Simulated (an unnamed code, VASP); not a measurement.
**RbIrS3: VASP beside the unnamed code**

Aim: how closely do two programs agree when they are given the same cell, functional and k mesh? The cell is generated by rule, not measured, and may not be a known phase. The cell is taken from a series of runs on this material, whose earlier steps may have relaxed, scaled, displaced or heated it; both programs get it as it stands.

Method: plane waves, with VASP 6.6.1 beside it; PBEsol, in the unnamed code.

The structure was built from a prototype and need not be the compound's stable phase.

**1. Starting point**

It takes space group Pm-3m (No. 221, cubic). Conventional cell: a = 4.739 Å, b = 4.739 Å, c = 4.739 Å, α = 90.00°, β = 90.00°, γ = 90.00°. Rb has 12 S at 3.35 Å nearest. Nearest to Ir lie 6 S at 2.37 Å. Nearest to S lie 2 Ir at 2.37 Å and 4 Rb at 3.35 Å. Farther neighbours and most contacts between anions are not listed.

As a file:

```xyz
5
Lattice="0.0000 -4.7394 0.0000 0.0000 0.0000 4.7394 -4.7394 0.0000 0.0000" Properties=species:S:1:pos:R:3 pbc="T T T"
Rb    0.0000    0.0000    0.0000
Ir   -2.3697   -2.3697    2.3697
S     0.0000   -2.3697    2.3697
S    -2.3697   -2.3697    0.0000
S    -2.3697    0.0000    2.3697
```

**2. VASP: single point, PBEsol**

With cell and atoms fixed, the geometry can't cause a difference; cores, projectors, grids and the points listed under the comparison can.

Lines of VASP's logs that name or quote its potential files are left out.

The input, INCAR:

```
  ALGO = Fast
  EDIFF = 1E-7
  ENCUT = 520
  GGA = PS
  ISIF = 2
  ISMEAR = 0
  LASPH = True
  LCHARG = False
  LREAL = False
  LWAVE = False
  NBANDS = 26
  NELM = 80
  PREC = Accurate
  SIGMA = 0.08
```

The input, POSCAR:

```
RbIrS3
1.0
    0.0000000000     -4.7393936700      0.0000000000
    0.0000000000      0.0000000000      4.7393936700
   -4.7393936700      0.0000000000      0.0000000000
Rb Ir S
1 1 3
Direct
    0.0000000000      0.0000000000      0.0000000000
    0.5000000000      0.5000000000      0.5000000000
    0.5000000000      0.5000000000      0.0000000000
    0.5000000000      0.0000000000      0.5000000000
    0.0000000000      0.5000000000      0.5000000000
```

The input, KPOINTS:

```
k-points
0
Gamma
  6 6 6
```

The projector-augmented-wave data sets are Rb_sv, Ir and S (PBE family, release 64).

The run is started by

```
mpirun -np 1 vasp_std > vasp.out
```

Numbers of over 12 decimals in the logs are rounded to 6 here.

Output:

```text
[banner, memory and clock lines left out]
POSCAR found type information on POSCAR RbIrS
 POSCAR found :  3 types and       5 ions
|                                                                             |
|                                                                             |
|     You enforced a specific xc type in the INCAR file but a different       |
|     [... a line on the potential file left out ...]
|     I HOPE YOU KNOW WHAT YOU ARE DOING!                                     |
|                                                                             |

 LDA part: xc-table for (Slater+PW92), standard interpolation
 POSCAR, INCAR and KPOINTS ok, starting setup
 FFT: planning ... GRIDC
 FFT: planning ... GRID_SOFT
 FFT: planning ... GRID
 WAVECAR not read
 entering main loop
N       E                     dE             d eps       ncg     rms          rms(c)
DAV:   1     0.238203372741E+03    0.23820E+03   -0.16049E+04  1040   0.126E+03
DAV:   2    -0.393447606877E+01   -0.24214E+03   -0.22935E+03  1116   0.259E+02
DAV:   3    -0.267366909075E+02   -0.22802E+02   -0.21912E+02  1428   0.810E+01
DAV:   4    -0.274920666220E+02   -0.75538E+00   -0.75217E+00  1500   0.167E+01
DAV:   5    -0.275165308756E+02   -0.24464E-01   -0.24453E-01  1524   0.237E+00    0.225E+01
RMM:   6    -0.274400221305E+02    0.76509E-01   -0.22032E+01  1120   0.274E+01    0.316E+01
RMM:   7    -0.245070694011E+02    0.29330E+01   -0.32274E+00  1124   0.166E+01    0.815E+00
RMM:   8    -0.243425373951E+02    0.16453E+00   -0.41080E-01  1158   0.369E+00    0.426E+00
RMM:   9    -0.243290563068E+02    0.13481E-01   -0.15510E-01  1254   0.287E+00    0.101E+00
RMM:  10    -0.243151699897E+02    0.13886E-01   -0.35649E-02  1268   0.135E+00    0.158E-01
RMM:  11    -0.243165449813E+02   -0.13750E-02   -0.17378E-02  1480   0.552E-01    0.174E-01
RMM:  12    -0.243164737001E+02    0.71281E-04   -0.13295E-03  1378   0.239E-01    0.578E-02
RMM:  13    -0.243164955011E+02   -0.21801E-04   -0.56911E-04  1666   0.108E-01    0.438E-02
RMM:  14    -0.243165087055E+02   -0.13204E-04   -0.11674E-04  1768   0.398E-02    0.619E-02
RMM:  15    -0.243165141536E+02   -0.54480E-05   -0.52941E-05  1722   0.240E-02    0.252E-02
RMM:  16    -0.243165161291E+02   -0.19755E-05   -0.19082E-05  1746   0.140E-02    0.162E-02
RMM:  17    -0.243165172344E+02   -0.11053E-05   -0.90669E-06  1581   0.913E-03    0.139E-02
RMM:  18    -0.243165177118E+02   -0.47740E-06   -0.37923E-06  1504   0.645E-03    0.714E-03
RMM:  19    -0.243165179802E+02   -0.26838E-06   -0.19423E-06  1308   0.458E-03    0.406E-03
RMM:  20    -0.243165181123E+02   -0.13214E-06   -0.88962E-07  1190   0.327E-03    0.122E-03
RMM:  21    -0.243165181829E+02   -0.70618E-07   -0.49481E-07  1018   0.236E-03
   1 F= -.24316518E+02 E0= -.24303258E+02  d E =-.265213E-01
```

From OUTCAR (step 2):

```text
 ion  position               nearest neighbor table
   1  0.000  0.000  0.000-   3 3.35   4 3.35   5 3.35   4 3.35   5 3.35   3 3.35   5 3.35   5 3.35
                             3 3.35   4 3.35   4 3.35   3 3.35   2 4.10   2 4.10   2 4.10   2 4.10
   2  0.500  0.500  0.500-   3 2.37   4 2.37   5 2.37   3 2.37   4 2.37   5 2.37   1 4.10   1 4.10
                             1 4.10   1 4.10   1 4.10   1 4.10   1 4.10   1 4.10
   3  0.500  0.500  0.000-   2 2.37   2 2.37   1 3.35   1 3.35   1 3.35   1 3.35
   4  0.500  0.000  0.500-   2 2.37   2 2.37   1 3.35   1 3.35   1 3.35   1 3.35
   5  0.000  0.500  0.500-   2 2.37   2 2.37   1 3.35   1 3.35   1 3.35   1 3.35

----------------------------------------------------------------------------------------

  volume of cell :     106.4556

  direct lattice vectors                    reciprocal lattice vectors
     0.000000000 -4.739393670  0.000000000     0.000000000 -0.210997454  0.000000000
     0.000000000  0.000000000  4.739393670     0.000000000  0.000000000  0.210997454
    -4.739393670  0.000000000  0.000000000    -0.210997454  0.000000000  0.000000000

 Following reciprocal coordinates:
            Coordinates               Weight
  0.000000  0.000000  0.000000      1.000000
  0.166667  0.000000  0.000000      6.000000
  0.333333  0.000000  0.000000      6.000000
  0.500000  0.000000  0.000000      3.000000
  0.166667  0.166667  0.000000     12.000000
  0.333333  0.166667  0.000000     24.000000
  0.500000  0.166667  0.000000     12.000000
  0.333333  0.333333  0.000000     12.000000
  0.500000  0.333333  0.000000     12.000000
  0.500000  0.500000  0.000000      3.000000
  0.166667  0.166667  0.166667      8.000000
  0.333333  0.166667  0.166667     24.000000
  0.500000  0.166667  0.166667     12.000000
  0.333333  0.333333  0.166667     24.000000
  0.500000  0.333333  0.166667     24.000000
[...]
1     -21.5704      2.00000
      2      -9.4738      2.00000
      3      -8.4384      2.00000
      4      -8.3778      2.00000
      5      -5.8461      2.00000
      6      -5.6929      2.00000
      7      -5.6555      2.00000
      8      -2.7348      2.00000
      9      -0.9331      2.00000
     10      -0.8616      2.00000
     11      -0.7883      2.00000
     12      -0.5409      2.00000
     13       0.1358      2.00000
     14       2.1430      2.00000
     15       2.4341      2.00000
     16       2.5486      2.00000
     17       2.9267      2.00000
     18       3.9355      0.00001
     19       4.0872      0.00000
     20       4.6592      0.00000
     21       5.9856      0.00000
     22      10.4715      0.00000
     23      10.9541      0.00000
     24      11.2952      0.00000
     25      11.5539      0.00000
     26      12.0653      0.00000

 k-point    14 :       0.3333    0.3333    0.1667
  band No.  band energies     occupation
      1     -21.5691      2.00000
      2      -9.3030      2.00000
      3      -8.4556      2.00000
      4      -8.3858      2.00000
      5      -5.8428      2.00000
      6      -5.7622      2.00000
      7      -5.6575      2.00000
      8      -2.5018      2.00000
      9      -1.9185      2.00000
     10      -1.0227      2.00000
     11      -0.8544      2.00000
     12      -0.4266      2.00000
     13      -0.3063      2.00000
     14       2.4109      2.00000
     15       2.5907      2.00000
     16       3.3923      2.00000
     17       3.4059      2.00000
     18       3.5105      1.99744
     19       3.6825      0.98158
     20       5.1117      0.00000
     21       7.3668      0.00000
     22       9.6725      0.00000
     23      10.6939      0.00000
     24      10.8631      0.00000
     25      11.0268      0.00000
     26      11.6924      0.00000

 k-point    15 :       0.5000    0.3333    0.1667
  band No.  band energies     occupation
      1     -21.5677      2.00000
      2      -9.1423      2.00000
      3      -8.4551      2.00000
      4      -8.3939      2.00000
      5      -5.8545      2.00000
      6      -5.7253      2.00000
      7      -5.6921      2.00000
      8      -2.9150      2.00000
      9      -2.0289      2.00000
     10      -1.1943      2.00000
     11      -0.8168      2.00000
     12      -0.6005      2.00000
     13      -0.3439      2.00000
     14       2.4666      2.00000
     15       2.5478      2.00000
     16       3.3569      2.00000
     17       3.5425      1.98577
     18       3.8489      0.00303
     19       4.0194      0.00000
     20       5.0395      0.00000
     21       7.9247      0.00000
     22      10.3986      0.00000
     23      11.0139      0.00000
     24      11.3153      0.00000
     25      11.5241      0.00000
     26      11.9403      0.00000

 k-point    16 :       0.5000    0.5000    0.1667
  band No.  band energies     occupation
      1     -21.5663      2.00000
      2      -8.9036      2.00000
      3      -8.4642      2.00000
      4      -8.4642      2.00000
      5      -5.8129      2.00000
      6      -5.7374      2.00000
      7      -5.7374      2.00000
      8      -3.1958      2.00000
      9      -2.3235      2.00000
     10      -1.3708      2.00000
     11      -0.6936      2.00000
     12      -0.6012      2.00000
     13      -0.6012      2.00000
     14       2.5603      2.00000
     15       2.5603      2.00000
     16       3.6916      0.85323
     17       3.9599      0.00000
     18       3.9599      0.00000
     19       3.9765      0.00000
     20       4.9555      0.00000
     21       9.3251      0.00000
     22      10.2987      0.00000
     23      10.9477      0.00000
     24      11.0377      0.00000
     25      11.0378      0.00000
     26      12.1606      0.00000

------------------------ aborting loop because EDIFF is reached ----------------------------------------

  FORCE on cell =-STRESS in cart. coord.  units (eV):
  Direction    XX          YY          ZZ          XY          YZ          ZX
  --------------------------------------------------------------------------------------
  augment   -14.42447   -14.42447   -14.42447     0.00000     0.00000    -0.00000
  -------------------------------------------------------------------------------------
  Total        0.2206852      0.2206852      0.2206852      0.0000000      0.0000000      0.0000000
  in kB        3.3213566      3.3213566      3.3213566      0.0000000      0.0000000      0.0000000
  external PRESSURE =       3.3213566 kB  Pullay stress =       0.0000000 kB

 VOLUME and BASIS-vectors are now :
 -----------------------------------------------------------------------------
  energy-cutoff  :      520.00
  volume of cell :      106.46
      direct lattice vectors                 reciprocal lattice vectors
     0.000000000 -4.739393670  0.000000000     0.000000000 -0.210997454  0.000000000
     0.000000000  0.000000000  4.739393670     0.000000000  0.000000000  0.210997454
    -4.739393670  0.000000000  0.000000000    -0.210997454  0.000000000  0.000000000

 POSITION                                       TOTAL-FORCE (eV/Angst)
 -----------------------------------------------------------------------------------
      0.00000      0.00000      0.00000         0.000000      0.000000      0.000000
     -2.36970     -2.36970      2.36970         0.000000      0.000000      0.000000
      0.00000     -2.36970      2.36970         0.000000      0.000000      0.000000
     -2.36970     -2.36970      0.00000         0.000000      0.000000      0.000000
     -2.36970      0.00000      2.36970         0.000000      0.000000      0.000000
 -----------------------------------------------------------------------------------
    total drift:                               -0.000000     -0.000000      0.000000

  FREE ENERGIE OF THE ION-ELECTRON SYSTEM (eV)
  ---------------------------------------------------
  free  energy   TOTEN  =       -24.3165181829 eV

  energy  without entropy=      -24.2899968548  energy(sigma->0) =      -24.30325752

[... 4 further parts left out ...]
```

This run has no spin polarisation, so a moment on Ir, if there is one, isn't seen.

**3. The unnamed code: single point, PBEsol**

The unnamed code runs on its default PAW (the set named soft_2) files.

The same cell, functional, mesh and smearing now go to the unnamed code, which takes its cutoff from its data sets.

The input, input.yaml:

```yaml
crystal:
  lattice:
    - [0.0, -4.73939367, 0.0]
    - [0.0, 0.0, 4.73939367]
    - [-4.73939367, 0.0, 0.0]
  atoms:
    - { symbol: Rb, position: [0.0, 0.0, 0.0] }
    - { symbol: Ir, position: [0.5, 0.5, 0.5] }
    - { symbol: S, position: [0.5, 0.5, 0.0] }
    - { symbol: S, position: [0.5, 0.0, 0.5] }
    - { symbol: S, position: [0.0, 0.5, 0.5] }
kpoints:
  mp_grid: { grid: [6, 6, 6] }
  band_path:
    path:
      - [[0.0, 0.0, 0.0], [0.0, 0.5, 0.0], [0.5, 0.5, 0.0], [0.0, 0.0, 0.0], [0.5, 0.5, 0.5], [0.0, 0.5, 0.0]]
      - [[0.5, 0.5, 0.5], [0.5, 0.5, 0.0]]
    npoints: 10
hamiltonian:
  xc: pbesol
scf:
  occupations: { method: gaussian, width: 0.08 }
  n_extra_bands: 19
  max_iter: 150
  lower_state_search: "off"
output:
  eigenvalues: true
  forces: true
  stress: true
  fatbands: true
  write_density: true
  write_potential: true
  elf: true
  volumetric_format: npy
```

The run is started by

```
dft run input.yaml --threads 4 --pin off --max-ram 9216MiB --backend cpu --events-out ev --progress --plain --runs-dir out
```

Output:

```text
scf.n_extra_bands = 19 over 22 filled bands (N_el = 44.0): the run solves 41 bands
Engine: dft, aarch64-unknown-linux-gnu
Pseudopotentials: kind: paw
Pseudopotential: Rb, paw, valence charge 9, recommended cutoff 420 eV (normal), Rb.paw
Pseudopotential: Ir, paw, valence charge 17, recommended cutoff 420 eV (normal), Ir.paw
Pseudopotential: S, paw, valence charge 6, recommended cutoff 420 eV (normal), S.paw
Functional definition: PBEsol
  exchange = pbesol_x
  correlation = pbesol_c
Crystal: 5 atoms, lattice volume = 106.456 Å³
Basis set: ecut = 420 eV, 2103 PW (Γ), exchange–correlation on 64×64×64 points (8 copies of the dense FFT grid, shifted against one another)
Bands: 41, of which v1, the nominal top of the filled ones, is band 22 counted from 1 (21 counted from 0)
Symmetry: 48 space group operations
Space group: Pm-3m (ITA 221), of the structure as read, at distance tolerance 4.7e-5 Å
k-points: 20 of 216
Non-local potential: Rb, projectors of the file, l = 0: 3, l = 1: 2, l = 2: 2
Non-local potential: Ir, projectors of the file, l = 0: 3, l = 1: 2, l = 2: 2, l = 3: 1
Non-local potential: S, projectors of the file, l = 0: 2, l = 1: 2, l = 2: 2
PAW form: soft (Blöchl's): semilocal exchange-correlation on the pseudo side does not see the compensation charge
PAW frozen core: Rb, regenerated for the run's functional, and the local potential with it (the file was generated under x = pbe(κ = 0.804, μ = 0.219515), c = pbe(β = 0.066725))
PAW frozen core: Ir, regenerated for the run's functional, and the local potential with it (the file was generated under x = pbe(κ = 0.804, μ = 0.219515), c = pbe(β = 0.066725))
PAW frozen core: S, regenerated for the run's functional, and the local potential with it (the file was generated under x = pbe(κ = 0.804, μ = 0.219515), c = pbe(β = 0.066725))
PAW one-centre angular grid: Rb, 110 points (default); XC on 64 Gauss nodes
PAW one-centre angular grid: Ir, 590 points (default); XC on 64 Gauss nodes
PAW one-centre angular grid: S, 110 points (default); XC on 64 Gauss nodes
Initial density: superposition of atomic densities (neutral atoms: chi_scale 0, normalization atom), corrected by the library's trained network
Initial wavefunctions: pseudopotential atomic-orbital guess
Functional: x = pbesol(κ = 0.804, μ = 0.123457), c = pbesol(β = 0.046)
SCF iter   1: F=—  HF=-17671.102935 eV  |F-HF|=—  |Δ(HF+E_count)|=         —  Δρ=6.62e-3  dr2=5.26e-2  ethr=1.77e-3  ⟨swp⟩=6.0  Hψ=3819  notcnv=0  defer=116
preconditioner: auto → Kerker (q_TF=auto, 2.355 Å⁻¹)  [metal: Δε(μ)=0.011 eV  Ē_g=13.897 eV  σ=0.080 eV  W_gap=0.08  n_scr=26 (ndim 8)  ℏωp=21.0 eV  f_vac=0.000  D(μ)=8.25/eV (n_scr^D=80)]
SCF iter   2: F=—  HF=-17671.095753 eV  |F-HF|=—  |Δ(HF+E_count)|=   7.18e-3  Δρ=3.55e-3  dr2=1.67e-2  ethr=1.20e-4  ⟨swp⟩=1.0  Hψ=980  notcnv=0  defer=151
SCF iter   3: F=—  HF=-17671.092007 eV  |F-HF|=—  |Δ(HF+E_count)|=   3.75e-3  Δρ=7.15e-4  dr2=9.45e-4  ethr=3.79e-5  ⟨swp⟩=2.1  Hψ=822  notcnv=0  defer=151
SCF iter   4: F=—  HF=-17671.091939 eV  |F-HF|=—  |Δ(HF+E_count)|=   6.77e-5  Δρ=2.20e-4  dr2=1.73e-4  ethr=2.15e-6  ⟨swp⟩=2.4  Hψ=962  notcnv=0  defer=151
SCF iter   5: F=—  HF=-17671.091901 eV  |F-HF|=—  |Δ(HF+E_count)|=   3.83e-5  Δρ=9.32e-5  dr2=2.51e-5  ethr=3.93e-7  ⟨swp⟩=2.4  Hψ=827  notcnv=0  defer=151
SCF iter   6: F=—  HF=-17671.092129 eV  |F-HF|=—  |Δ(HF+E_count)|=   2.28e-4  Δρ=3.00e-5  dr2=1.38e-6  ethr=5.71e-8  ⟨swp⟩=2.0  Hψ=874  notcnv=0  defer=151
SCF iter   7: F=-17671.092129 eV  HF=-17671.092129 eV  |F-HF|=2.49e-8  |Δ(HF+E_count)|=   1.66e-7  Δρ=5.06e-6  dr2=2.53e-8  ethr=2.27e-10  ⟨swp⟩=13.9  Hψ=6346  notcnv=0
SCF 1 converged in 7 iterations: F = -17671.092129 eV  dr2 = 2.53e-8
  greatest PAW one-centre occupation: 1.000 electrons in one spin orbital (limit 2), on the Ir atom at site 1 (counted from 0), in its partial waves of l = 0
NSCF: frozen V_eff on 62 k-points
SCF converged after 7 iterations
Free energy (F): -17671.092129 eV
Harris-Foulkes:  -17671.092129 eV  (|F-HF|=2.49e-8)
Internal energy: -17671.065574 eV  (E = F + TS)
E sigma→0 (E₀):  -17671.078851 eV
Entropy (-TS):   -0.026555 eV (-5.311 meV/atom)
Fermi energy:    8.071208 eV
--- Per-component energies (eV) ---
  E_band       = -372.166071
  E_kinetic    = 1135.785440
  E_local      = -3242.060673  (includes V_loc(G=0)·N_el)
  E_nonlocal   = 337.702586
  E_hartree    = 1190.048457
  E_xc         = -682.472939
  E_vxc        = -695.975289  (∫ρ·V_xc dr)
  E_paw        = -13410.496218  (= ΣΔE_a)
  E_vpaw       = -287.712552  (= ΣTr[D̂ρ^β])
  E_aug_tail   = 0.000050  (compensation charges beyond the density's cutoff)
  E_ewald      = -3000.147081
  E_core_change = 0.574803  (= ΣΔE_core)
  E_smearing   = -0.026555  (= −TS)
  E_closure    = -0.000000  (closes the sum)
  Σ components = -17671.092129   (vs F -17671.092129, Δ=0.00e0)
--- Forces (eV/Å), atoms counted from 1 ---
  atom   1  Rb     0.00000000    -0.00000000     0.00000000
  atom   2  Ir    -0.00000000    -0.00000000    -0.00000000
  atom   3  S     -0.00000000    -0.00000000     0.00000000
  atom   4  S      0.00000000    -0.00000000    -0.00000000
  atom   5  S     -0.00000000    -0.00000000    -0.00000000
  max |Σ_I F_I| component: 7.36e-29 eV/Å
--- Stress (GPa, compression-positive) ---
       -0.008840       0.000000      -0.000000
        0.000000      -0.008840       0.000000
        0.000000       0.000000      -0.008840
  P = ⅓ Tr σ = -0.0088 GPa (-0.088 kbar)
--- Band table (eV; the first three rows and the last of 20) ---
  k-point 0: bands = [... 18 lower, 6.8532, 6.9741, 6.9741, 6.9741, 7.7521, 7.7521, 7.7521, 10.4345, ... 15 higher]
  k-point 1: bands = [... 18 lower, 6.7519, 6.9020, 7.1801, 7.1801, 7.8572, 7.8572, 8.3051, 11.2111, ... 15 higher]
  k-point 2: bands = [... 18 lower, 6.4591, 6.8909, 7.2962, 7.2962, 8.2712, 8.2712, 8.6839, 13.2327, ... 15 higher]
  k-point 19: bands = [... 18 lower, 8.3579, 8.3579, 8.4170, 8.4170, 8.4170, 13.1715, 13.7592, 13.7592, ... 15 higher]
```

Run time: 3.4 s. Hardware: 4 threads of Arm Neoverse V2, shared host; peak memory 0.46 GiB.

**4. Differences**

Known differences besides the potentials themselves: the data sets hold 44 valence electrons in the unnamed code (on its default PAW (the set named soft_2) files) and 36 in VASP; the cutoff is 420 eV in the unnamed code and 520 eV in VASP; the unnamed code makes its cores anew for this functional, VASP keeps those of its PBE data sets. Total energies have different zeros and are not compared.

Both answers:

```
      quantity  unnamed  VASP  difference
pressure (GPa)   -0.01  0.33       -0.34
```

**5. Results**

```yaml
difference_in_pressure_single_point_pbesol: -0.34 GPa
```

The difference in pressure is -0.34 GPa (single point, PBEsol), within the 1 GPa picked in this series as the mark of a large difference. The data sets hold unlike numbers of valence electrons (44 in the unnamed code and 36 in VASP), so part of the differences may come from the potentials. Such differences can come from data sets, numerical settings and the points named under the comparisons, not from the functional's error against experiment.

[Lines on the potential files, build, host, timing and source positions are cut from VASP's logs without a mark.]

[Logs are printed without paths, hosts, clocks, repeated set-up lines and the standing remarks that a program may print on its own settings, such as how far it seeks lower states.]

[Hosts, paths, dates, database ids (printed as entryN), source tags and the programs' standing remarks are cut or masked in the printed files.]

[VASP runs that did not converge can be left out without a line of their own.]
